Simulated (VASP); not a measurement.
# Cd5Re3 (I4/mmm) in VASP: relaxation of cell and atoms with r2SCAN

Aim: the relaxation of cell and atoms of Cd5Re3 with r2SCAN.

Everything below comes from runs of VASP 6.6.1. Logs are shortened: lines on timing, memory, paths and dates and some standing lists are left out, and cuts for length are marked.

## 1. The cell of the first run

Symmetry: I4/mmm, No. 139, tetragonal system. Conventional cell: a = 5.970 Å, b = 5.970 Å, c = 8.443 Å, α = 90.00°, β = 90.00°, γ = 90.00°. Cd (site symmetry 4/mmm) has 8 Cd at 2.98 Å and 4 Re at 2.98 Å within 3.9 Å. Cd (site symmetry 2/m) has 6 Cd at 2.98 Å and 6 Re at 2.98 Å within 3.9 Å. Re (site symmetry mmm) has 10 Cd at 2.98 Å and 2 Re at 2.98 Å within 3.9 Å. Within 3.9 Å of Re (site symmetry 4/mmm) lie 8 Cd at 2.98 Å and 4 Re at 2.98 Å.

## 2. Relaxation of cell and atoms, r2SCAN

Input file POSCAR:

```
Cd5Re3
1.0
    0.0000000000      4.2212500000      4.2212500000
    4.2212500000      0.0000000000      4.2212500000
    4.2212500000      4.2212500000      0.0000000000
Cd Re
5 3
Direct
    0.0000000000      0.0000000000      0.0000000000
    0.0000000000      0.0000000000      0.5000000000
    0.0000000000      0.5000000000      0.0000000000
    0.5000000000      0.0000000000      0.5000000000
    0.5000000000      0.5000000000      0.0000000000
    0.0000000000      0.5000000000      0.5000000000
    0.5000000000      0.0000000000      0.0000000000
    0.5000000000      0.5000000000      0.5000000000
```

Input file INCAR.step1:

```
SYSTEM = Cd5Re3
  PREC = Accurate
  ENCUT = 660
  ISMEAR = 0
  SIGMA = 0.1
  LREAL = .FALSE.
  LASPH = .TRUE.
  NELM = 120
  GGA = PE
  ALGO = Normal
  EDIFF = 1E-5
  LWAVE = .TRUE.
  LCHARG = .FALSE.
  GGA_COMPAT = .FALSE.
  IBRION = 2
  ISIF = 3
  EDIFFG = -0.005
  NELMIN = 4
  NSW = 100
```

Input file INCAR.step2:

```
SYSTEM = Cd5Re3
  PREC = Accurate
  ENCUT = 660
  EDIFF = 1E-7
  ISMEAR = 0
  SIGMA = 0.1
  LREAL = .FALSE.
  LASPH = .TRUE.
  NELM = 120
  ALGO = Normal
  ISIF = 3
  LWAVE = .FALSE.
  LCHARG = .FALSE.
  METAGGA = R2SCAN
  LMIXTAU = .TRUE.
  IBRION = 2
  NSW = 80
  EDIFFG = -0.02
  ISTART = 1
  GGA_COMPAT = .FALSE.
  NELMIN = 4
```

Input file KPOINTS:

```
regular mesh
0
G
  5 5 5
  0 0 0
```

Potentials or basis: VASP PAW PBE potentials, release 64 (Cd, Re).

Launch:

```bash
> cat potpaw_PBE.64/Cd/POTCAR potpaw_PBE.64/Re/POTCAR > POTCAR
> cp INCAR.step1 INCAR
> mpirun -np 1 vasp_std > vasp.out
> cp INCAR.step2 INCAR
> mpirun -np 1 vasp_std > vasp.out
```

OUTCAR:

```text
SYSTEM = Cd5Re3
   PREC = Accurate
   ENCUT = 660
   EDIFF = 1E-7
   ISMEAR = 0
   LREAL = .FALSE.
   LASPH = .TRUE.
   NELM = 120
   ISIF = 3
   METAGGA = R2SCAN
   IBRION = 2
   NSW = 80
   EDIFFG = -0.02
   ISTART = 1
   NELMIN = 4

 ion  position               nearest neighbor table
   1  0.000  0.000  0.000-   2 2.98   3 2.98   7 2.98   2 2.98   4 2.98   6 2.98   3 2.98   5 2.98
                             6 2.98   4 2.98   5 2.98   7 2.98
   2  0.000  0.000  0.500-   1 2.98   4 2.98   6 2.98   1 2.98   3 2.98   7 2.98   3 2.98   6 2.98
                             8 2.98   4 2.98   7 2.98   8 2.98
   3  0.000  0.500  0.000-   1 2.98   5 2.98   6 2.98   2 2.98   6 2.98   8 2.98   1 2.98   2 2.98
                             7 2.98   5 2.98   7 2.98   8 2.98
   4  0.500  0.000  0.500-   2 2.98   7 2.98   8 2.98   1 2.98   5 2.98   7 2.98   5 2.98   6 2.98
                             8 2.98   1 2.98   2 2.98   6 2.98
   5  0.500  0.500  0.000-   3 2.98   7 2.98   8 2.98   4 2.98   6 2.98   8 2.98   1 2.98   4 2.98
                             7 2.98   1 2.98   3 2.98   6 2.98
   6  0.000  0.500  0.500-   2 2.98   3 2.98   8 2.98   1 2.98   3 2.98   5 2.98   1 2.98   2 2.98
                             4 2.98   4 2.98   5 2.98   8 2.98
   7  0.500  0.000  0.000-   1 2.98   4 2.98   5 2.98   2 2.98   4 2.98   8 2.98   3 2.98   5 2.98
                             8 2.98   1 2.98   2 2.98   3 2.98
   8  0.500  0.500  0.500-   4 2.98   5 2.98   6 2.98   3 2.98   5 2.98   7 2.98   2 2.98   4 2.98
                             7 2.98   2 2.98   3 2.98   6 2.98

  LATTYP: Found a face centered cubic cell.
 ALAT       =     8.4425000000

  Lattice vectors:

 A1 = (   0.0000000000,   4.2212500000,   4.2212500000)
 A2 = (   4.2212500000,   0.0000000000,   4.2212500000)
 A3 = (   4.2212500000,   4.2212500000,   0.0000000000)

Analysis of symmetry for initial positions (statically):
=====================================================================
 Subroutine PRICEL returns:
 Original cell was already a primitive cell.

 Routine SETGRP: Setting up the symmetry group for a
 face centered cubic supercell.

 Subroutine GETGRP returns: Found 16 space group operations
 (whereof 16 operations were pure point group operations)
 out of a pool of 48 trial point group operations.

The static configuration has the point symmetry D_4h.

Analysis of symmetry for dynamics (positions and initial velocities):
=====================================================================
 Subroutine PRICEL returns:
 Original cell was already a primitive cell.

 Routine SETGRP: Setting up the symmetry group for a
 face centered cubic supercell.

 Subroutine GETGRP returns: Found 16 space group operations
 (whereof 16 operations were pure point group operations)
 out of a pool of 48 trial point group operations.

The dynamic configuration has the point symmetry D_4h.

 Subroutine INISYM returns: Found 16 space group operations
 (whereof 16 operations are pure point group operations),
 and found     1 'primitive' translations

----------------------------------------------------------------------------------------

                                     Primitive cell

  volume of cell :     150.4365

  direct lattice vectors                    reciprocal lattice vectors
     0.000000000  4.221250000  4.221250000    -0.118448327  0.118448327  0.118448327
     4.221250000  0.000000000  4.221250000     0.118448327 -0.118448327  0.118448327
     4.221250000  4.221250000  0.000000000     0.118448327  0.118448327 -0.118448327

  length of vectors
     5.969749000  5.969749000  5.969749000     0.205158520  0.205158520  0.205158520

  position of ions in fractional coordinates (direct lattice)
     0.000000000  0.000000000  0.000000000
     0.000000000  0.000000000  0.500000000
     0.000000000  0.500000000  0.000000000
     0.500000000  0.000000000  0.500000000
     0.500000000  0.500000000  0.000000000
     0.000000000  0.500000000  0.500000000
     0.500000000  0.000000000  0.000000000
     0.500000000  0.500000000  0.500000000

  ion indices of the primitive-cell ions
   primitive index   ion index
                 1           1
                 2           2
                 3           3
                 4           4
                 5           5
                 6           6
                 7           7
                 8           8

----------------------------------------------------------------------------------------

 KPOINTS: regular mesh

Automatic generation of k-mesh.
 Grid dimensions read from file:
 generate k-points for:    5    5    5

 Generating k-lattice:

  Cartesian coordinates                     Fractional coordinates (reciprocal lattice)
    -0.023689665  0.023689665  0.023689665     0.200000000  0.000000000  0.000000000
     0.023689665 -0.023689665  0.023689665     0.000000000  0.200000000  0.000000000
     0.023689665  0.023689665 -0.023689665     0.000000000  0.000000000  0.200000000

  Length of vectors
     0.041031704  0.041031704  0.041031704

  Shift w.r.t. Gamma in fractional coordinates (k-lattice)
     0.000000000  0.000000000  0.000000000

 Subroutine IBZKPT returns following result:
 ===========================================

 Found     18 irreducible k-points:

 Following reciprocal coordinates:
            Coordinates               Weight
  0.000000  0.000000  0.000000      1.000000
  0.200000  0.000000  0.000000      8.000000
  0.400000  0.000000  0.000000      8.000000
  0.200000  0.200000  0.000000      4.000000
  0.000000  0.200000  0.200000      2.000000
  0.400000  0.200000  0.000000     16.000000
[... 10 lines left out ...]
  0.200000 -0.400000  0.400000      8.000000
  0.400000  0.200000 -0.400000      8.000000
   k-points           NKPTS =     18   k-points in BZ     NKDIM =     18   number of bands    NBANDS=     48
   number of dos      NEDOS =    301   number of ions     NIONS =      8
   total plane-waves  NPLWV = 125000
   dimension x,y,z NGX =    50 NGY =   50 NGZ =   50
   dimension x,y,z NGXF=   100 NGYF=  100 NGZF=  100
   ions per type =               5   3
   NGX,Y,Z   is equivalent  to a cutoff of  13.92, 13.92, 13.92 a.u.
   NGXF,Y,Z  is equivalent  to a cutoff of  27.85, 27.85, 27.85 a.u.
 SYSTEM =  Cd5Re3
   PREC   = accura    normal or accurate (medium, high low for compatibility)
   ISTART =      1    job   : 0-new  1-cont  2-samecut
   ICHARG =      0    charge: 1-file 2-atom 10-const
   ISPIN  =      1    spin polarized calculation?
   LNONCOLLINEAR =      F non collinear calculations
   LSORBIT =      F    spin-orbit coupling
   LASPH  =      T    aspherical Exc in radial PAW
   ENCUT  =  660.0 eV  48.51 Ry    6.96 a.u.  12.51 12.51 12.51*2*pi/ulx,y,z
   NELM   =    120;   NELMIN=  4; NELMDL=  0     # of ELM steps
   EDIFF  = 0.1E-06   stopping-criterion for ELM
   LREAL  =      F    real-space projection
   EDIFFG = -.2E-01   stopping-criterion for IOM
   NSW    =     80    number of steps for IOM
   IBRION =      2    ionic relax: 0-MD 1-quasi-New 2-CG
   NFREE  =      1    steps in history (QN), initial steepest desc. (CG)
   ISIF   =      3    stress and relaxation
   ISYM   =      2    0-nonsym 1-usesym 2-fastsym
   POTIM  = 0.5000    time-step for ionic-motion
   TEBEG  =    0.0;   TEEND  =   0.0 temperature during run
   PSTRESS=    0.0 pullay stress
   NELECT =      81.0000    total number of electrons
   NUPDOWN=      -1.0000    fix difference up-down
   EMIN   =  10.00;   EMAX   =-10.00  energy-range for DOS
   EFERMI =   0.00;   METHOD = LEGACY
   ISMEAR =     0;   SIGMA  =   0.10  broadening in eV -4-tet -1-fermi 0-gaus
   EFERMI_NEDOS =   21; number of points for ismear=-14 and -15
   IALGO  =     38    algorithm
   IMIX   =      4    mixing-type and parameters
     AMIX     =   0.40;   BMIX     =  1.00
     AMIX_MAG =   1.60;   BMIX_MAG =  1.00
  volume/ion in A,a.u.               =      18.80       126.90
  Fermi-wavevector in a.u.,A,eV,Ry     =   1.331840  2.516813 24.133989  1.773798
  Thomas-Fermi vector in A             =   2.460821
   LORBIT       =      0    0 simple, 1 ext, 2 COOP (PROOUT), +10 PAW based schemes
   METAGGA = R2SCAN    functional components
   LHFCALC =     F    Hartree Fock is set to
   AEXX    =    0.0000 exact exchange contribution
   IVDW    =     0    specifies the selected vdW correction
   LEPSILON=     F    determine dielectric tensor
   LRPA    =     F    only Hartree local field effects (RPA)
 conjugate gradient relaxation of ions
 non-spin polarized calculation
 Gauss-broadening in eV      SIGMA  =   0.10
  energy-cutoff  :      660.00
  volume of cell :      150.44
 maximum number of plane-waves:      5823
 NGX is ok and might be reduce to    50
   NGX = 25   NGY = 25   NGZ = 25

--------------------------------------- Ionic step        1  -------------------------------------------

 number of electron      81.0000001 magnetization

 Free energy of the ion-electron system (eV)
  ---------------------------------------------------
  ext. energy  EPLUGINS =         0.00000000
  ---------------------------------------------------
  free energy    TOTEN  =      -251.27844265 eV

  energy without entropy =     -251.23157863  energy(sigma->0) =     -251.25501064

------------------------ aborting loop because EDIFF is reached ----------------------------------------

  FORCE on cell =-STRESS in cart. coord.  units (eV):
  Direction    XX          YY          ZZ          XY          YZ          ZX
  --------------------------------------------------------------------------------------
  -------------------------------------------------------------------------------------
  Total       -2.6393961    -12.5033251    -12.5033251     -0.0000000      0.0000000      0.0000000
  in kB      -28.1100705   -133.1627909   -133.1627909     -0.0000000      0.0000000      0.0000000
  external PRESSURE =     -98.1452174 kB  Pullay stress =       0.0000000 kB
[... 195 lines left out ...]
  energy  without entropy=     -252.1197176873  energy(sigma->0) =     -252.13692163

--------------------------------------- Ionic step        6  -------------------------------------------

 number of electron      80.9999991 magnetization

 E-fermi :   5.0055     XC(G=0): -13.4892

 val. band max:        4.9756239902   @ k =   0.2000   0.2000   0.0000
 cond. band min:       5.0231278104   @ k =  -0.4000   0.4000   0.2000
 fundamental gap:      0.0475038202
 Fermi energy:         5.0054819332

 k-point     1 :       0.0000    0.0000    0.0000
  band No.  band energies     occupation
      1      -5.8761      2.00000
      2      -5.8202      2.00000
      3      -5.5336      2.00000
      4      -5.5336      2.00000
      5      -5.4839      2.00000
      6      -5.4824      2.00000
[... 988 lines left out ...]
  energy  without entropy=     -252.0982282745  energy(sigma->0) =     -252.11540169

--------------------------------------- Ionic step        8  -------------------------------------------

 number of electron      80.9999997 magnetization

 Free energy of the ion-electron system (eV)
  ---------------------------------------------------
  ext. energy  EPLUGINS =         0.00000000
  ---------------------------------------------------
  free energy    TOTEN  =      -252.17543210 eV

  energy without entropy =     -252.14046536  energy(sigma->0) =     -252.15794873

 E-fermi :   4.8586     XC(G=0): -13.3957

 val. band max:        4.8199979541   @ k =   0.2000   0.2000   0.0000
 cond. band min:       4.8718873015   @ k =   0.0000   0.0000   0.0000
 fundamental gap:      0.0518893474
 Fermi energy:         4.8586471962

 k-point     1 :       0.0000    0.0000    0.0000
  band No.  band energies     occupation
      1      -5.9265      2.00000
      2      -5.8791      2.00000
      3      -5.5936      2.00000
      4      -5.5936      2.00000
      5      -5.5445      2.00000
      6      -5.5391      2.00000
[... 942 lines left out ...]
  FREE ENERGIE OF THE ION-ELECTRON SYSTEM (eV)
  ---------------------------------------------------
  free  energy   TOTEN  =      -252.1754320999 eV

  energy  without entropy=     -252.1404653634  energy(sigma->0) =     -252.15794873

 reached required accuracy - stopping structural energy minimisation
```

Run time: 82 min. Hardware: 1 thread of Intel Xeon 6975P-C (Granite Rapids), shared host; peak memory 0.5 GiB.

Results:

| Property | Result |
| --- | --- |
| Free energy | -252.1754 eV |
| Relaxed volume | 17.53 Å³/atom |
| Relaxed cell | a = 5.582 Å, b = 5.986 Å, c = 5.986 Å, α = 55.58°, β = 62.21°, γ = 62.21° |
| Space group after relaxing (to 0.1 Å) | I4/mmm (No. 139) |
| Energy gained by relaxing | 112.1 meV/atom |
| Ionic steps | 8 |
| Pressure after relaxing | 0.0 GPa |
| Band gap on the k mesh | zero (an odd number of electrons rules out a gap without spin polarisation) |

Stress tensor (GPa, compression positive):
```
 0.11  0.00  0.00
 0.00 -0.06  0.00
 0.00  0.00 -0.06
```

Step by step:
| step | energy change (eV) | largest force (eV/Å) | pressure (GPa) | volume (Å³) |
| --- | --- | --- | --- | --- |
| 1 | 0.0000 | 0.0000 | -9.81 | 150.44 |
| 2 | 0.0501 | 0.0000 | 20.73 | 126.56 |
| 3 | -0.5423 | 0.0000 | 2.25 | 137.86 |
| 4 | -0.8186 | 0.0000 | 2.08 | 138.17 |
| 5 | -0.8757 | 0.0000 | 2.65 | 138.18 |
| 6 | -0.8817 | 0.0000 | 2.47 | 138.19 |
| 7 | -0.8541 | 0.0000 | -3.80 | 143.76 |
| 8 | -0.8970 | 0.0000 | 0.00 | 140.24 |

Final structure:
```cif
data_structure
_symmetry_space_group_name_H-M 'P 1'
_symmetry_Int_Tables_number 1
_cell_length_a 5.5821
_cell_length_b 5.9862
_cell_length_c 5.9862
_cell_angle_alpha 55.582
_cell_angle_beta 62.209
_cell_angle_gamma 62.209
_cell_volume 140.24
loop_
_atom_site_label
_atom_site_type_symbol
_atom_site_fract_x
_atom_site_fract_y
_atom_site_fract_z
_atom_site_occupancy
Cd1 Cd 0.00000 0.00000 0.00000 1
Cd2 Cd 0.00000 0.00000 0.50000 1
Cd3 Cd 0.00000 0.50000 0.00000 1
Cd4 Cd 0.50000 0.00000 0.50000 1
Cd5 Cd 0.50000 0.50000 0.00000 1
Re1 Re 0.00000 0.50000 0.50000 1
Re2 Re 0.50000 0.00000 0.00000 1
Re3 Re 0.50000 0.50000 0.50000 1
```

Levels at points of the mesh, in eV from the Fermi level:
| k point | band 38 | band 39 | band 40 | band 41 | band 42 | band 43 |
| --- | --- | --- | --- | --- | --- | --- |
| (0.00, 0.00, 0.00) | -0.53 | -0.53 | -0.17 | 0.01 | 0.28 | 0.75 |

Caveat: the PAW data sets were made with another functional, which shifts forces and pressure a little; spin-orbit coupling is left out, which moves the levels of the heavy elements.

The gap in the log of VASP goes by the Fermi energy; the results here count the filled bands.